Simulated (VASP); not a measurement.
Consider the following.

```
CdF2
1.0
    3.88115     0.00000     0.00000
    0.00000     5.48878     0.00000
    0.00000     0.00000    26.91834
F Cd
12 6
Direct
  0.00000   0.25000   0.31977
  0.00000   0.75000   0.31977
  0.50000   0.25000   0.39186
  0.00000   0.25000   0.46395
  0.00000   0.75000   0.46395
  0.50000   0.75000   0.39186
  0.50000   0.25000   0.53605
  0.00000   0.25000   0.60814
  0.00000   0.75000   0.60814
  0.50000   0.75000   0.53605
  0.50000   0.25000   0.68023
  0.50000   0.75000   0.68023
  0.50000   0.50000   0.31977
  0.00000   0.00000   0.39186
  0.50000   0.50000   0.46395
  0.00000   0.00000   0.53605
  0.50000   0.50000   0.60814
  0.00000   0.00000   0.68023
```

All values below come from PBE GGA, VASP's PBE PAW potentials (set 64) (plane waves; VASP 6.6.1). Run with PREC = Normal, LREAL = Auto, EDIFF = 1E-5, 450 eV cut-off, 5×4×1 Γ-centred mesh, Gaussian smearing of 0.050 eV, potentials F Cd.

**Question.** The ions are relaxed. What does this cell relax into?

**Answer.** 
```
CdF2
1.0
    3.88115     0.00000     0.00000
    0.00000     5.48878     0.00000
    0.00000     0.00000    26.91834
F Cd
12 6
Direct
  0.00000   0.26396   0.31810
  0.00000   0.73604   0.31810
  0.50000   0.24602   0.39284
  0.00000   0.24999   0.46327
  0.00000   0.75001   0.46327
  0.50000   0.75398   0.39284
  0.50000   0.25001   0.53673
  0.00000   0.25398   0.60716
  0.00000   0.74602   0.60716
  0.50000   0.74999   0.53673
  0.50000   0.23604   0.68190
  0.50000   0.76396   0.68190
  0.50000   0.50000   0.32539
  0.00000   0.00000   0.38798
  0.50000   0.50000   0.46573
  0.00000   0.00000   0.53427
  0.50000   0.50000   0.61202
  0.00000   0.00000   0.67461
```

**Question.** How much energy does the relaxation gain?

**Answer.** The energy (σ→0) changes by -17.4 meV/atom, in 10 ionic steps.

The cell is a thin slab with vacuum, built from CdF2 (fluorite): (110) face.
